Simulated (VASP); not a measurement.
# GW on SiO2, part 2 of 3

Aim: the quasiparticle gap of SiO2, and what it costs to get it. The cell has space group P6_422, a computed entry that need not be the common form of this compound. The start is a computed cell from the Materials Project.

VASP 6.6.1, plane waves and PAW; the level of theory is named at each step.

So far. Step 2 (Ground state): The cell has a gap of 5.44 eV on mesh and path and a pressure of -4.0 GPa, which holds the misfit of the given cell and coordinates with this functional, and any error of cutoff, mesh and data sets.

## 3. Empty bands

Level of this step: LDA; plane waves and PAW (Si_GW, O_GW) (VASP).

The next step needs empty bands that the ground-state run didn't converge, so the Hamiltonian is diagonalised exactly for NBANDS bands, in a single step. LOPTICS writes the k-derivatives of the orbitals (WAVEDER), which give the long-wavelength limit of the screening.

INCAR reads:

```
SYSTEM = SiO2
PREC = Accurate
ENCUT = 440
ISMEAR = 0
SIGMA = 0.01
LREAL = .FALSE.
GGA = CA
NBANDS = 200
ALGO = Exact
NELM = 1
LWAVE = .TRUE.
LCHARG = .FALSE.
LOPTICS = .TRUE.
NEDOS = 1000
CSHIFT = 0.1
```

POSCAR reads:

```
SiO2
1.0
    5.0605222284      0.0000000000      0.0000000000
   -2.5302611142      4.3825408062      0.0000000000
    0.0000000000      0.0000000000      5.5413533100
Si O
3 6
Direct
    0.0000000000      0.5000000000      0.3333333300
    0.5000000000      0.5000000000      0.6666666700
    0.5000000000      0.0000000000      0.0000000000
    0.5827892600      0.7913946300      0.8333333300
    0.7913946300      0.5827892600      0.5000000000
    0.7913946300      0.2086053700      0.1666666700
    0.4172107400      0.2086053700      0.8333333300
    0.2086053700      0.4172107400      0.5000000000
    0.2086053700      0.7913946300      0.1666666700
```

KPOINTS reads:

```
Automatic mesh
0
Gamma
3 3 4
0 0 0
```

Potentials, in the order of the species: Si_GW and O_GW (LDA family, release 64).

Command:

```sh
$ mpirun -np 8 vasp_std
```

Log:

```text
[banner, memory and clock lines left out]
running    8 mpi-ranks, on    1 nodes
 distrk:  each k-point on    8 cores,    1 groups
 distr:  one band on    1 cores,    8 groups

 POSCAR found type information on POSCAR SiO
 POSCAR found :  2 types and       9 ions
 [... a notice as in an earlier step ...]

 LDA part: xc-table for (Slater(with rela. corr.)+CA(PZ))
 , standard interpolation
 found WAVECAR, reading the header
  number of bands has changed, file:    34 present:   200
  trying to continue reading WAVECAR, but it might fail
 POSCAR, INCAR and KPOINTS ok, starting setup
 FFT: planning ... GRIDC
 FFT: planning ... GRID_SOFT
 FFT: planning ... GRID
 reading WAVECAR
 random initialization beyond band           34
 the WAVECAR file was read successfully
 initial charge from wavefunction
 entering main loop
       N       E                     dE             d eps       ncg     rms          rms(c)
DIA:   1    -0.779015900591E+02   -0.77902E+02    0.00000E+00     0   0.000E+00
   1 F= -.77901590E+02 E0= -.77901590E+02  d E =-.169321E-61
 writing wavefunctions
 optical routines
 imaginary and real dielectric function
 recalculating local potential from charge density
 direction            1
 direction            2
 direction            3
```

Elapsed: 65 s, on 8 MPI ranks of Intel Xeon Platinum 8259CL at 2.50GHz (Skylake/Cascade Lake), shared host; peak memory 2.8 GiB.

Parts of OUTCAR (step 3):

```text
 Found      9 irreducible k-points:

   k-points           NKPTS =      9   k-points in BZ     NKDIM =      9   number of bands    NBANDS=    200

   NELECT =      48.0000    total number of electrons

 E-fermi :   0.2206

 k-point     2 :       0.3333    0.0000    0.0000
  band No.  band energies     occupation
    ...
     20      -1.1128      2.00000
     21      -0.9554      2.00000
     22      -0.7538      2.00000
     23      -0.2359      2.00000
     24       0.0240      2.00000
     25       6.8627      0.00000
     26       8.6799      0.00000
     27       9.2479      0.00000
     28       9.3481      0.00000
     29       9.6644      0.00000
    ...

 k-point     3 :       0.3333    0.3333    0.0000
  band No.  band energies     occupation
    ...
     20      -1.3661      2.00000
     21      -1.3661      2.00000
     22      -0.3831      2.00000
     23      -0.3831      2.00000
     24       0.0477      2.00000
     25       8.3383      0.00000
     26       8.3383      0.00000
     27       8.9259      0.00000
     28       9.3503      0.00000
     29      10.0263      0.00000
    ...

  Total       -3.0652324     -3.0652324     -3.0278052     -0.0000000      0.0000000      0.0000000
  in kB      -39.9610459    -39.9610459    -39.4731124     -0.0000000      0.0000000      0.0000000
  external PRESSURE =     -39.7984014 kB  Pullay stress =       0.0000000 kB

 POSITION                                       TOTAL-FORCE (eV/Angst)
 -----------------------------------------------------------------------------------
     -1.26513      2.19127      1.84712        -0.000000     -0.000000      0.000000
      1.26513      2.19127      3.69424        -0.000000     -0.000000      0.000000
      2.53026      0.00000      0.00000        -0.000000     -0.000000      0.000000
      0.94678      3.46832      4.61779        -0.008762     -0.005059      0.000000
      2.53026      2.55410      2.77068        -0.000000     -0.010117     -0.000000
      3.47704      0.91422      0.92356        -0.008762      0.005059      0.000000
      1.58348      0.91422      4.61779         0.008762      0.005059     -0.000000
      0.00000      1.82844      2.77068        -0.000000      0.010117      0.000000
     -0.94678      3.46832      0.92356         0.008762     -0.005059     -0.000000
 -----------------------------------------------------------------------------------
    total drift:                                0.000000     -0.000000     -0.000071

  FREE ENERGIE OF THE ION-ELECTRON SYSTEM (eV)
  ---------------------------------------------------
  free  energy   TOTEN  =       -77.9015900591 eV

  energy  without entropy=      -77.9015900591  energy(sigma->0) =      -77.90159006

 plasma frequency squared (from intraband transitions) (eV^2)
  --------------------------------------------------------------------------------------
       0.000       0.000       0.000
       0.000       0.000       0.000
       0.000       0.000       0.000

[... 11 parts as in an earlier step ...]

[... 2 further parts left out ...]
```

The gap is read on the k-mesh alone, so it is an upper bound where the band edges lie off the mesh.

A gap read on the k-mesh alone can miss the band edges.

Numbers from this step:

```
gap on the k-mesh              : 5.457 eV
least direct gap on the k-mesh : 5.651 eV
```

WAVECAR now holds 200 bands for 48 electrons. Its independent-particle dielectric tensor has xx, yy, zz = 2.5, 2.5, 2.5 on this mesh, which isn't tested for convergence in mesh or bands and lacks local fields.

## 4. G0W0, ENCUTGW 80, bands in the sums 200

This step: G0W0 on LDA; plane waves and PAW (Si_GW, O_GW) (VASP 6.6.1).

One pass of GW corrects the levels to first order, with G and W from the starting orbitals.

INCAR reads:

```
SYSTEM = SiO2
PREC = Accurate
ENCUT = 440
ISMEAR = 0
SIGMA = 0.01
LREAL = .FALSE.
GGA = CA
NBANDS = 200
ALGO = EVGW0
NELMGW = 1
ENCUTGW = 80
NOMEGA = 48
PRECFOCK = Fast
NBANDSGW = 32
LWAVE = .FALSE.
LCHARG = .FALSE.
```

POSCAR is that of step 3.

KPOINTS is that of step 3.

Command:

```sh
$ mpirun -np 8 vasp_std
```

Log:

```text
[banner, memory and clock lines left out]
running    8 mpi-ranks, on    1 nodes
 distrk:  each k-point on    8 cores,    1 groups
 distr:  one band on    1 cores,    8 groups

 POSCAR found type information on POSCAR SiO
 POSCAR found :  2 types and       9 ions
 [... a notice as in an earlier step ...]

|                                                                             |
|           W    W    AA    RRRRR   N    N  II  N    N   GGGG   !!!           |
|           W    W   A  A   R    R  NN   N  II  NN   N  G    G  !!!           |
|           W    W  A    A  R    R  N N  N  II  N N  N  G       !!!           |
|           W WW W  AAAAAA  RRRRR   N  N N  II  N  N N  G  GGG   !            |
|           WW  WW  A    A  R   R   N   NN  II  N   NN  G    G                |
|           W    W  A    A  R    R  N    N  II  N    N   GGGG   !!!           |
|                                                                             |
|     The default for ENCUTGWSOFT is different in this version of VASP.       |
|     please manually set ENCUTGWSOFT =80 in the INCAR file.                  |
|                                                                             |

 LDA part: xc-table for (Slater(with rela. corr.)+CA(PZ))
 , standard interpolation
 found WAVECAR, reading the header
 POSCAR, INCAR and KPOINTS ok, starting setup
 FFT: planning ... GRIDC
 FFT: planning ... GRID_SOFT
 FFT: planning ... GRID
 reading WAVECAR
 the WAVECAR file was read successfully
 initial charge from wavefunction
 available memory per node:     65.12 GB, setting MAXMEM to     66682

 The Fermi energy was updated, please check that it is located mid-gap
 values below the HOMO (VB) or above the LUMO (CB) will cause erroneous energies
 E-fermi :   2.8336

 calculate exact exchange contribution
 the WAVEDER file was read successfully
energies w=
    0.000    0.000    0.724    0.000    1.445    0.000    2.160    0.000
    2.867    0.000    3.564    0.000    4.250    0.000    4.923    0.000
    5.584    0.000    6.233    0.000    6.870    0.000    7.497    0.000
    8.114    0.000    8.725    0.000    9.330    0.000    9.931    0.000
   10.531    0.000   11.133    0.000   11.739    0.000   12.351    0.000
   12.973    0.000   13.608    0.000   14.260    0.000   14.934    0.000
   15.633    0.000   16.363    0.000   17.130    0.000   17.942    0.000
   18.807    0.000   19.735    0.000   20.739    0.000   21.834    0.000
   23.039    0.000   24.377    0.000   25.879    0.000   27.584    0.000
   29.543    0.000   31.827    0.000   34.530    0.000   37.789    0.000
   41.801    0.000   46.869    0.000   53.476    0.000   62.443    0.000
   75.294    0.000   95.202    0.000  130.060    0.000  206.440    0.000
 responsefunction array rank=     216
 LDA part: xc-table for (Slater(with rela. corr.)+CA(PZ))
 , standard interpolation

 min. memory requirement per mpi rank    172.3 MB, per node   1378.7 MB

 allocating   6 responsefunctions rank=   216
 shmem allocating  48 responsefunctions rank=   216
 response function shared by NCSHMEM nodes    1
 Doing            6  frequencies on each core in blocks of           48
NQ=   1    0.0000    0.0000    0.0000,
|.........|.........|.........|.........|.........|.........|.........|.........
 performed        419000 updates of chi_q(r,r)
 total number of BLAS operations        152.20 Gflops
NQ=   2    0.3333    0.0000    0.0000,
|.........|.........|.........|.........|.........|.........|.........|.........
 performed       1055000 updates of chi_q(r,r)
 total number of BLAS operations        347.94 Gflops
NQ=   3    0.3333    0.3333    0.0000,
|.........|.........|.........|.........|.........|.........|.........|.........
 performed       1551000 updates of chi_q(r,r)
 total number of BLAS operations        503.54 Gflops
NQ=   4    0.0000    0.0000    0.2500,
|.........|.........|.........|.........|.........|.........|.........|.........
 performed       2034000 updates of chi_q(r,r)
 total number of BLAS operations        677.32 Gflops
NQ=   5    0.3333    0.0000    0.2500,
|.........|.........|.........|.........|.........|.........|.........|.........
 performed       2798000 updates of chi_q(r,r)
 total number of BLAS operations        922.10 Gflops
NQ=   6    0.3333    0.3333    0.2500,
|.........|.........|.........|.........|.........|.........|.........|.........
 performed       3409000 updates of chi_q(r,r)
 total number of BLAS operations       1108.07 Gflops
NQ=   7    0.0000    0.0000    0.5000,
|.........|.........|.........|.........|.........|.........|.........|.........
 performed       3828000 updates of chi_q(r,r)
 total number of BLAS operations       1226.63 Gflops
NQ=   8    0.3333    0.0000    0.5000,
|.........|.........|.........|.........|.........|.........|.........|.........
 performed       4464000 updates of chi_q(r,r)
 total number of BLAS operations       1430.45 Gflops
NQ=   9    0.3333    0.3333    0.5000,
|.........|.........|.........|.........|.........|.........|.........|.........
 performed       4960000 updates of chi_q(r,r)
 total number of BLAS operations       1586.05 Gflops
 resolving degeneracies of screened two electron integrals

 calculate QP shifts <psi_nk| G(iteration)W_0 |psi_nk>: iteration 1
 entering main loop
```

It took 1.9 min on 8 MPI ranks; peak memory 1.8 GiB.

From OUTCAR (step 4):

```text
 Found      9 irreducible k-points:

   k-points           NKPTS =      9   k-points in BZ     NKDIM =     36   number of bands    NBANDS=    200

   NELECT =      48.0000    total number of electrons

 E-fermi :   2.8336

 QP shifts <psi_nk| G(iteration)W_0 |psi_nk>: iteration 1
 for sc-GW calculations column KS-energies equals QP-energies in previous step
 and V_xc(KS)=  KS-energies - (<T + V_ion + V_H > + <T+V_H+V_ion>^1  + <V_x>^1)
 k-point   1 :       0.0000    0.0000    0.0000
  band No.  KS-energies  QP-energies   sigma(KS)   V_xc(KS)     V^pw_x(r,r')   Z            occupation Imag(sigma)
    ...
     21      -0.8922      -2.4215     -20.8055     -18.8952     -24.9148       0.8006       2.0000       0.0879
     22      -0.3729      -1.8076     -20.8917     -19.1086     -24.8752       0.8046       2.0000       0.0815
     23      -0.3729      -1.8076     -20.8917     -19.1086     -24.8752       0.8046       2.0000       0.0815
     24      -0.0886      -1.4553     -21.5106     -19.8097     -25.5764       0.8036       2.0000       0.0812
     25       5.5623       7.0442      -8.5680     -10.2767      -5.5326       0.8673       0.0000      -0.0558
     26       8.7997      10.8514      -8.9783     -11.3864      -5.7451       0.8520       0.0000      -0.0641
     27       8.7997      10.8514      -8.9783     -11.3864      -5.7451       0.8520       0.0000      -0.0641
     28       9.0511      11.1090      -8.5445     -10.9586      -5.1429       0.8525       0.0000      -0.0651
    ...

 k-point   2 :       0.3333    0.0000    0.0000
  band No.  KS-energies  QP-energies   sigma(KS)   V_xc(KS)     V^pw_x(r,r')   Z            occupation Imag(sigma)
    ...
     21      -0.9554      -2.4846     -20.7455     -18.8344     -24.8276       0.8002       2.0000       0.0879
     22      -0.7538      -2.2281     -20.8456     -19.0086     -24.8746       0.8025       2.0000       0.0852
     23      -0.2359      -1.6462     -21.3427     -19.5866     -25.4277       0.8031       2.0000       0.0823
     24       0.0240      -1.3399     -21.5543     -19.8605     -25.6271       0.8052       2.0000       0.0805
     25       6.8627       8.5461      -9.1784     -11.1335      -6.1847       0.8611       0.0000      -0.0582
     26       8.6799      10.7465      -9.0681     -11.4906      -5.7060       0.8531       0.0000      -0.0652
     27       9.2479      11.3444      -8.6688     -11.1301      -5.2288       0.8518       0.0000      -0.0667
     28       9.3481      11.4144      -9.0078     -11.4389      -5.8205       0.8500       0.0000      -0.0658
    ...

 k-point   3 :       0.3333    0.3333    0.0000
  band No.  KS-energies  QP-energies   sigma(KS)   V_xc(KS)     V^pw_x(r,r')   Z            occupation Imag(sigma)
    ...
     21      -1.3661      -2.9142     -20.4777     -18.5431     -24.5292       0.8002       2.0000       0.0906
     22      -0.3831      -1.8144     -21.3088     -19.5264     -25.4045       0.8030       2.0000       0.0836
     23      -0.3831      -1.8144     -21.3088     -19.5264     -25.4045       0.8030       2.0000       0.0836
     24       0.0477      -1.3090     -21.6117     -19.9268     -25.6996       0.8052       2.0000       0.0806
     25       8.3383      10.2182      -9.2784     -11.4780      -6.2174       0.8546       0.0000      -0.0638
     26       8.3383      10.2182      -9.2784     -11.4780      -6.2174       0.8546       0.0000      -0.0638
     27       8.9259      10.9570      -9.8114     -12.2041      -6.7381       0.8488       0.0000      -0.0649
     28       9.3503      11.5661      -8.7434     -11.3473      -5.2125       0.8510       0.0000      -0.0665
    ...

[... 8 parts as in an earlier step ...]

[... 5 further parts left out ...]
```

Numbers from this step:

```yaml
quasiparticle_gap_on_the_mesh: 8.296 eV
smallest_direct_quasiparticle_gap_on_the_mesh: 8.499 eV
gap_of_the_starting_orbitals_on_the_mesh: 5.457 eV
```

GW takes the gap from 5.457 to 8.296 eV. The value holds for 200 bands, ENCUTGW = 80 eV and this mesh, and isn't shown to be converged in them.

## 5. Empty bands

This step: LDA; plane waves and PAW (Si_GW, O_GW) (VASP 6.6.1).

The empty bands are made again, for the run that follows.

INCAR reads:

```
SYSTEM = SiO2
PREC = Accurate
ENCUT = 440
ISMEAR = 0
SIGMA = 0.01
LREAL = .FALSE.
GGA = CA
NBANDS = 328
ALGO = Exact
NELM = 1
LWAVE = .TRUE.
LCHARG = .FALSE.
LOPTICS = .TRUE.
NEDOS = 1000
CSHIFT = 0.1
```

POSCAR is that of step 4.

KPOINTS is that of step 4.

Command:

```sh
$ mpirun -np 8 vasp_std
```

Log:

```text
[banner, memory and clock lines left out]
running    8 mpi-ranks, on    1 nodes
[...]
[... a notice as in an earlier step ...]

 LDA part: xc-table for (Slater(with rela. corr.)+CA(PZ))
 , standard interpolation
 found WAVECAR, reading the header
  number of bands has changed, file:    34 present:   328
  trying to continue reading WAVECAR, but it might fail
 POSCAR, INCAR and KPOINTS ok, starting setup
[...]
reading WAVECAR
 random initialization beyond band           34
 the WAVECAR file was read successfully
 initial charge from wavefunction
 entering main loop
       N       E                     dE             d eps       ncg     rms          rms(c)
DIA:   1    -0.779015900592E+02   -0.77902E+02    0.00000E+00     0   0.000E+00
   1 F= -.77901590E+02 E0= -.77901590E+02  d E =-.142134E-22
 writing wavefunctions
 optical routines
 imaginary and real dielectric function
 recalculating local potential from charge density
 direction            1
 direction            2
 direction            3
```

Run time: 64 s. Hardware: 8 MPI ranks; peak memory 2.9 GiB.

Parts of OUTCAR (step 5):

```text
  Total       -3.0652324     -3.0652324     -3.0278052     -0.0000000     -0.0000000      0.0000000
  in kB      -39.9610460    -39.9610460    -39.4731125     -0.0000000     -0.0000000      0.0000000
  external PRESSURE =     -39.7984015 kB  Pullay stress =       0.0000000 kB

 POSITION                                       TOTAL-FORCE (eV/Angst)
 -----------------------------------------------------------------------------------
     -1.26513      2.19127      1.84712         0.000000     -0.000000      0.000000
      1.26513      2.19127      3.69424         0.000000      0.000000      0.000000
      2.53026      0.00000      0.00000         0.000000      0.000000      0.000000
      0.94678      3.46832      4.61779        -0.008762     -0.005059     -0.000000
      2.53026      2.55410      2.77068         0.000000     -0.010117      0.000000
      3.47704      0.91422      0.92356        -0.008762      0.005059     -0.000000
      1.58348      0.91422      4.61779         0.008762      0.005059     -0.000000
      0.00000      1.82844      2.77068         0.000000      0.010117      0.000000
     -0.94678      3.46832      0.92356         0.008762     -0.005059     -0.000000
 -----------------------------------------------------------------------------------
    total drift:                                0.000000     -0.000000     -0.000071

  FREE ENERGIE OF THE ION-ELECTRON SYSTEM (eV)
  ---------------------------------------------------
  free  energy   TOTEN  =       -77.9015900592 eV

  energy  without entropy=      -77.9015900592  energy(sigma->0) =      -77.90159006

[... 1 part as in an earlier step ...]

[... 2 further parts left out ...]
[key lines of the parts left out:]
E-fermi :   0.1715
```

WAVECAR now holds 328 bands for 48 electrons.

(Continued in part 3 of 3.)

[Lines on the potential files, build, host, timing and source positions are cut from VASP's logs without a mark.]

[Logs are printed without paths, hosts, clocks, repeated set-up lines and the standing remarks that a program may print on its own settings, such as how far it seeks lower states.]

[Hosts, paths, dates, database ids (printed as entryN), source tags and the programs' standing remarks are cut or masked in the printed files.]

[Pressures printed for these runs are not shown converged in the cutoff: they can be off by several GPa and have the wrong sign.]

[In band tables of VASP the shares of atoms and orbitals are scaled to a sum of 1 inside the atoms' spheres.]
